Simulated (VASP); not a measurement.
# NbRu (Fm-3m) in VASP: notebook

Runs on NbRu. Level: PBE. Tasks: single point, relaxation of cell and atoms.

Program: VASP 6.6.1. These are calculated values, not measurements. Logs are shortened: lines on timing, memory, paths and dates and some standing lists are left out, and cuts for length are marked.

### 1 The cell of the first run

Symmetry: Fm-3m, No. 225, cubic system. Conventional cell: a = 4.912 Å, b = 4.912 Å, c = 4.912 Å, α = 90.00°, β = 90.00°, γ = 90.00°. Within 3.2 Å of Nb (site symmetry m-3m) lie 6 Ru at 2.46 Å. Within 3.2 Å of Ru (site symmetry m-3m) lie 6 Nb at 2.46 Å.

### 2 Single point, PBE

INCAR reads:

```
SYSTEM = NbRu
ALGO = Normal ; EDIFF = 1E-6
ENCUT = 500 ; GGA = PE
GGA_COMPAT = .False. ; ISIF = 2
ISMEAR = 0 ; LASPH = .True.
LCHARG = .False. ; LREAL = .False.
LWAVE = .False. ; NBANDS = 20
NELM = 120 ; PREC = Accurate
SIGMA = 0.1
```

KPOINTS reads:

```
k-points
0
Gamma
  7 7 7
  0 0 0
```

POSCAR reads:

```
NbRu
1.0
    0.0000000000      2.4562468253      2.4562468253
    2.4562468253      0.0000000000      2.4562468253
    2.4562468253      2.4562468253      0.0000000000
Nb Ru
1 1
Direct
    0.0000000000      0.0000000000      0.0000000000
    0.5000000000      0.5000000000      0.5000000000
```

Potentials or basis: VASP PAW PBE potentials, release 64 (Nb_sv, Ru_pv).

On the command line:

```bash
$ cat potpaw_PBE.64/Nb_sv/POTCAR potpaw_PBE.64/Ru_pv/POTCAR > POTCAR
$ mpirun -np 1 vasp_std > vasp.out
```

OUTCAR:

```text
SYSTEM = NbRu
   EDIFF = 1E-6
   ENCUT = 500
   GGA = PE
   ISIF = 2
   ISMEAR = 0
   LASPH = .True.
   LREAL = .False.
   NELM = 120
   PREC = Accurate

 ion  position               nearest neighbor table
   1  0.000  0.000  0.000-   2 2.46   2 2.46   2 2.46   2 2.46   2 2.46   2 2.46
   2  0.500  0.500  0.500-   1 2.46   1 2.46   1 2.46   1 2.46   1 2.46   1 2.46

  LATTYP: Found a face centered cubic cell.
 ALAT       =     4.9124936506

  Lattice vectors:

 A1 = (   0.0000000000,   2.4562468253,   2.4562468253)
 A2 = (   2.4562468253,   0.0000000000,   2.4562468253)
 A3 = (   2.4562468253,   2.4562468253,   0.0000000000)

Analysis of symmetry for initial positions (statically):
=====================================================================
 Subroutine PRICEL returns:
 Original cell was already a primitive cell.

 Routine SETGRP: Setting up the symmetry group for a
 face centered cubic supercell.

 Subroutine GETGRP returns: Found 48 space group operations
 (whereof 48 operations were pure point group operations)
 out of a pool of 48 trial point group operations.

The static configuration has the point symmetry O_h .

Analysis of symmetry for dynamics (positions and initial velocities):
=====================================================================
 Subroutine PRICEL returns:
 Original cell was already a primitive cell.

 Routine SETGRP: Setting up the symmetry group for a
 face centered cubic supercell.

 Subroutine GETGRP returns: Found 48 space group operations
 (whereof 48 operations were pure point group operations)
 out of a pool of 48 trial point group operations.

The dynamic configuration has the point symmetry O_h .

 Subroutine INISYM returns: Found 48 space group operations
 (whereof 48 operations are pure point group operations),
 and found     1 'primitive' translations

----------------------------------------------------------------------------------------

                                     Primitive cell

  volume of cell :      29.6378

  direct lattice vectors                    reciprocal lattice vectors
     0.000000000  2.456246825  2.456246825    -0.203562604  0.203562604  0.203562604
     2.456246825  0.000000000  2.456246825     0.203562604 -0.203562604  0.203562604
     2.456246825  2.456246825  0.000000000     0.203562604  0.203562604 -0.203562604

  length of vectors
     3.473657573  3.473657573  3.473657573     0.352580773  0.352580773  0.352580773

  position of ions in fractional coordinates (direct lattice)
     0.000000000  0.000000000  0.000000000
     0.500000000  0.500000000  0.500000000

  ion indices of the primitive-cell ions
   primitive index   ion index
                 1           1
                 2           2

----------------------------------------------------------------------------------------

 KPOINTS: k-points

Automatic generation of k-mesh.
 Grid dimensions read from file:
 generate k-points for:    7    7    7

 Generating k-lattice:

  Cartesian coordinates                     Fractional coordinates (reciprocal lattice)
    -0.029080372  0.029080372  0.029080372     0.142857143  0.000000000  0.000000000
     0.029080372 -0.029080372  0.029080372     0.000000000  0.142857143  0.000000000
     0.029080372  0.029080372 -0.029080372     0.000000000  0.000000000  0.142857143

  Length of vectors
     0.050368682  0.050368682  0.050368682

  Shift w.r.t. Gamma in fractional coordinates (k-lattice)
     0.000000000  0.000000000  0.000000000

 Subroutine IBZKPT returns following result:
 ===========================================

 Found     20 irreducible k-points:

 Following reciprocal coordinates:
            Coordinates               Weight
  0.000000  0.000000  0.000000      1.000000
  0.142857  0.000000  0.000000      8.000000
  0.285714  0.000000  0.000000      8.000000
  0.428571  0.000000  0.000000      8.000000
  0.142857  0.142857  0.000000      6.000000
  0.285714  0.142857  0.000000     24.000000
[... 12 lines left out ...]
 -0.428571  0.428571  0.142857     24.000000
 -0.285714  0.428571  0.142857     24.000000
   k-points           NKPTS =     20   k-points in BZ     NKDIM =     20   number of bands    NBANDS=     20
   number of dos      NEDOS =    301   number of ions     NIONS =      2
   total plane-waves  NPLWV =  21952
   dimension x,y,z NGX =    28 NGY =   28 NGZ =   28
   dimension x,y,z NGXF=    56 NGYF=   56 NGZF=   56
   ions per type =               1   1
   NGX,Y,Z   is equivalent  to a cutoff of  13.40, 13.40, 13.40 a.u.
   NGXF,Y,Z  is equivalent  to a cutoff of  26.80, 26.80, 26.80 a.u.
 SYSTEM =  NbRu
   PREC   = accura    normal or accurate (medium, high low for compatibility)
   ISTART =      0    job   : 0-new  1-cont  2-samecut
   ICHARG =      2    charge: 1-file 2-atom 10-const
   ISPIN  =      1    spin polarized calculation?
   LNONCOLLINEAR =      F non collinear calculations
   LSORBIT =      F    spin-orbit coupling
   LASPH  =      T    aspherical Exc in radial PAW
   ENCUT  =  500.0 eV  36.75 Ry    6.06 a.u.   6.33  6.33  6.33*2*pi/ulx,y,z
   NELM   =    120;   NELMIN=  2; NELMDL= -5     # of ELM steps
   EDIFF  = 0.1E-05   stopping-criterion for ELM
   LREAL  =      F    real-space projection
   EDIFFG = 0.1E-04   stopping-criterion for IOM
   NSW    =      0    number of steps for IOM
   IBRION =     -1    ionic relax: 0-MD 1-quasi-New 2-CG
   NFREE  =      0    steps in history (QN), initial steepest desc. (CG)
   ISIF   =      2    stress and relaxation
   ISYM   =      2    0-nonsym 1-usesym 2-fastsym
   POTIM  = 0.5000    time-step for ionic-motion
   TEBEG  =    0.0;   TEEND  =   0.0 temperature during run
   PSTRESS=    0.0 pullay stress
   NELECT =      27.0000    total number of electrons
   NUPDOWN=      -1.0000    fix difference up-down
   EMIN   =  10.00;   EMAX   =-10.00  energy-range for DOS
   EFERMI =   0.00;   METHOD = LEGACY
   ISMEAR =     0;   SIGMA  =   0.10  broadening in eV -4-tet -1-fermi 0-gaus
   EFERMI_NEDOS =   21; number of points for ismear=-14 and -15
   IALGO  =     38    algorithm
   IMIX   =      4    mixing-type and parameters
     AMIX     =   0.40;   BMIX     =  1.00
     AMIX_MAG =   1.60;   BMIX_MAG =  1.00
  volume/ion in A,a.u.               =      14.82       100.00
  Fermi-wavevector in a.u.,A,eV,Ry     =   1.587014  2.999022 34.267815  2.518613
  Thomas-Fermi vector in A             =   2.686237
   LORBIT       =      0    0 simple, 1 ext, 2 COOP (PROOUT), +10 PAW based schemes
   GGA     = PE    functional components
   LHFCALC =     F    Hartree Fock is set to
   AEXX    =    0.0000 exact exchange contribution
   IVDW    =     0    specifies the selected vdW correction
   LEPSILON=     F    determine dielectric tensor
   LRPA    =     F    only Hartree local field effects (RPA)
 non-spin polarized calculation
 Gauss-broadening in eV      SIGMA  =   0.10
  energy-cutoff  :      500.00
  volume of cell :       29.64
 maximum number of plane-waves:       761
 NGX is ok and might be reduce to    28
   NGX = 13   NGY = 13   NGZ = 13

 number of electron      26.9999999 magnetization

 Free energy of the ion-electron system (eV)
  ---------------------------------------------------
  ext. energy  EPLUGINS =         0.00000000
  ---------------------------------------------------
  free energy    TOTEN  =       -18.06591220 eV

  energy without entropy =      -18.06381093  energy(sigma->0) =      -18.06486157

 E-fermi :  13.2433     XC(G=0): -13.4245

 val. band max:       12.9597954849   @ k =  -0.4286   0.1429   0.0000
 cond. band min:      13.2720549494   @ k =   0.4286   0.4286   0.0000
 fundamental gap:      0.3122594646
 Fermi energy:        13.2433045779

 k-point     1 :       0.0000    0.0000    0.0000
  band No.  band energies     occupation
      1     -41.8201      2.00000
      2     -29.3234      2.00000
      3     -29.3234      2.00000
      4     -29.3234      2.00000
      5     -17.8010      2.00000
      6     -17.8010      2.00000
[... 12 lines left out ...]
     19      20.8034      0.00000
     20      24.8203      0.00000

 k-point     2 :       0.1429    0.0000    0.0000
  band No.  band energies     occupation
      1     -41.8202      2.00000
      2     -29.3221      2.00000
      3     -29.3221      2.00000
      4     -29.3219      2.00000
      5     -17.8721      2.00000
      6     -17.8322      2.00000
[... 12 lines left out ...]
     19      21.7855      0.00000
     20      25.1112      0.00000

 k-point     3 :       0.2857    0.0000    0.0000
  band No.  band energies     occupation
      1     -41.8206      2.00000
      2     -29.3192      2.00000
      3     -29.3192      2.00000
      4     -29.3187      2.00000
      5     -18.0285      2.00000
      6     -17.9018      2.00000
[... 12 lines left out ...]
     19      22.0085      0.00000
     20      24.4235      0.00000

 k-point     4 :       0.4286    0.0000    0.0000
  band No.  band energies     occupation
      1     -41.8208      2.00000
      2     -29.3169      2.00000
      3     -29.3169      2.00000
      4     -29.3162      2.00000
      5     -18.1507      2.00000
      6     -17.9570      2.00000
[... 12 lines left out ...]
     19      18.5400      0.00000
     20      24.8199      0.00000

 k-point     5 :       0.1429    0.1429    0.0000
  band No.  band energies     occupation
      1     -41.8192      2.00000
      2     -29.3330      2.00000
      3     -29.3330      2.00000
      4     -29.3079      2.00000
      5     -17.9284      2.00000
      6     -17.8141      2.00000
[... 12 lines left out ...]
     19      22.1070      0.00000
     20      24.8199      0.00000
[... 261 lines left out ...]
      6     -17.9242      2.00000
[... 12 lines left out ...]
     19      22.9928      0.00000
     20      24.3869      0.00000

 k-point    18 :      -0.4286    0.2857    0.1429
  band No.  band energies     occupation
      1     -41.8074      2.00000
      2     -29.3791      2.00000
      3     -29.3648      2.00000
      4     -29.3154      2.00000
      5     -18.0661      2.00000
      6     -17.9530      2.00000
[... 12 lines left out ...]
     19      19.7267      0.00000
     20      24.5260      0.00000

 k-point    19 :      -0.4286    0.4286    0.1429
  band No.  band energies     occupation
      1     -41.7975      2.00000
      2     -29.4180      2.00000
      3     -29.3866      2.00000
      4     -29.3357      2.00000
      5     -17.9820      2.00000
      6     -17.9349      2.00000
[... 12 lines left out ...]
     19      20.0474      0.00000
     20      22.6300      0.00000

 k-point    20 :      -0.2857    0.4286    0.1429
  band No.  band energies     occupation
      1     -41.7995      2.00000
      2     -29.4169      2.00000
      3     -29.3896      2.00000
      4     -29.3167      2.00000
      5     -18.0181      2.00000
      6     -17.9192      2.00000
[... 12 lines left out ...]
     19      18.4801      0.00000
     20      23.2135      0.00000

------------------------ aborting loop because EDIFF is reached ----------------------------------------

  FORCE on cell =-STRESS in cart. coord.  units (eV):
  Direction    XX          YY          ZZ          XY          YZ          ZX
  --------------------------------------------------------------------------------------
  -------------------------------------------------------------------------------------
  Total        8.3501969      8.3501969      8.3501969      0.0000000     -0.0000000      0.0000000
  in kB      451.3997196    451.3997196    451.3997196      0.0000000     -0.0000000      0.0000000
  external PRESSURE =     451.3997196 kB  Pullay stress =       0.0000000 kB

 VOLUME and BASIS-vectors are now :
 -----------------------------------------------------------------------------
  energy-cutoff  :      500.00
  volume of cell :       29.64
      direct lattice vectors                 reciprocal lattice vectors
     0.000000000  2.456246825  2.456246825    -0.203562604  0.203562604  0.203562604
     2.456246825  0.000000000  2.456246825     0.203562604 -0.203562604  0.203562604
     2.456246825  2.456246825  0.000000000     0.203562604  0.203562604 -0.203562604

 POSITION                                       TOTAL-FORCE (eV/Angst)
 -----------------------------------------------------------------------------------
      0.00000      0.00000      0.00000        -0.000000     -0.000000      0.000000
      2.45625      2.45625      2.45625         0.000000      0.000000     -0.000000
 -----------------------------------------------------------------------------------
    total drift:                                0.000000      0.000000      0.000000

  FREE ENERGIE OF THE ION-ELECTRON SYSTEM (eV)
  ---------------------------------------------------
  free  energy   TOTEN  =       -18.0659122033 eV

  energy  without entropy=      -18.0638109345  energy(sigma->0) =      -18.06486157
```

It took 31 s on 1 thread of Intel Xeon (Emerald Rapids), shared host; peak memory 0.16 GiB.

What came out:

| Item | Value |
| --- | --- |
| Free energy | -18.0659 eV |
| Pressure | 45.1 GPa |
| Band gap on the k mesh | zero (an odd number of electrons rules out a gap without spin polarisation) |

Levels at points of the mesh, in eV from the Fermi level:
| k point | band 11 | band 12 | band 13 | band 14 | band 15 | band 16 |
| --- | --- | --- | --- | --- | --- | --- |
| (0.00, 0.00, 0.00) | -4.94 | -4.94 | -4.94 | 4.19 | 4.19 | 4.19 |

Caveat: the cell stands under pressure.

### 3 Relaxation of cell and atoms, PBE, target pressure 45 GPa, at which the enthalpy is minimised

This run uses another cell than the first one, of 15.25 Å³/atom.

INCAR reads:

```
ALGO = Normal ; EDIFF = 1E-7
EDIFFG = -0.01 ; ENCUT = 500
GGA = PE ; GGA_COMPAT = F
IBRION = 2 ; ISIF = 3
ISMEAR = 0 ; LASPH = T
LCHARG = F ; LREAL = F
LWAVE = F ; NELM = 120
NELMIN = 4 ; NSW = 60
PREC = Accurate ; PSTRESS = 450.0
SIGMA = 0.1
```

KPOINTS reads:

```
k-points
0
Gamma
  7 7 7
```

POSCAR reads:

```
NbRu
1.0
    0.0000000000      2.4800000000      2.4800000000
    2.4800000000      0.0000000000      2.4800000000
    2.4800000000      2.4800000000      0.0000000000
Nb Ru
1 1
Direct
    0.0000000000      0.0000000000      0.0000000000
    0.5000000000      0.5000000000      0.5000000000
```

Potentials or basis: VASP PAW PBE potentials, release 64 (Nb_sv, Ru_pv).

On the command line:

```bash
$ cat potpaw_PBE.64/Nb_sv/POTCAR potpaw_PBE.64/Ru_pv/POTCAR > POTCAR
$ mpirun -np 1 vasp_std > vasp.out
```

It took 34 s on 1 thread of Intel Xeon 8481C, shared host; peak memory 0.17 GiB.

Results (log left out):

| Quantity | Value |
| --- | --- |
| Free energy | -18.0723 eV |
| Relaxed volume | 14.83 Å³/atom |
| Relaxed cell | a = 3.474 Å, b = 3.474 Å, c = 3.474 Å, α = 60.00°, β = 60.00°, γ = 60.00° |
| Space group after relaxing (to 0.1 Å) | Fm-3m (No. 225) |
| Energy change on relaxing (the run minimises the enthalpy) | +105.7 meV/atom |
| Ionic steps | 4 |
| Pressure after relaxing | 44.9 GPa |
| Band gap on the k mesh | zero (an odd number of electrons rules out a gap without spin polarisation) |

Step by step:
| step | energy change (eV) | largest force (eV/Å) | pressure (GPa) | volume (Å³) |
| --- | --- | --- | --- | --- |
| 1 | 0.0000 | 0.0000 | 35.08 | 30.51 |
| 2 | 1.5445 | 0.0000 | 95.72 | 26.52 |
| 3 | 0.2012 | 0.0000 | 44.49 | 29.69 |
| 4 | 0.2114 | 0.0000 | 44.94 | 29.66 |

Final structure:
```xyz
2
Lattice="0.0000 2.4568 2.4568 2.4568 0.0000 2.4568 2.4568 2.4568 0.0000" Properties=species:S:1:pos:R:3 pbc="T T T"
Nb    2.4568    0.0000    2.4568
Ru    2.4568    2.4568    2.4568
```

Levels at points of the mesh, in eV from the Fermi level:
```csv
k point,band 9,band 10,band 11,band 12,band 13,band 14,band 15,band 16,band 17
"(0.00, 0.00, 0.00)",-5.35,-5.35,-4.93,-4.93,-4.93,4.18,4.18,4.18,7.56
```

Caveat: the cell is relaxed towards a set pressure, so the run minimises the enthalpy, not the energy.

(Continued in part 2 of 2.)

The gap in the log of VASP goes by the Fermi energy; the results here count the filled bands.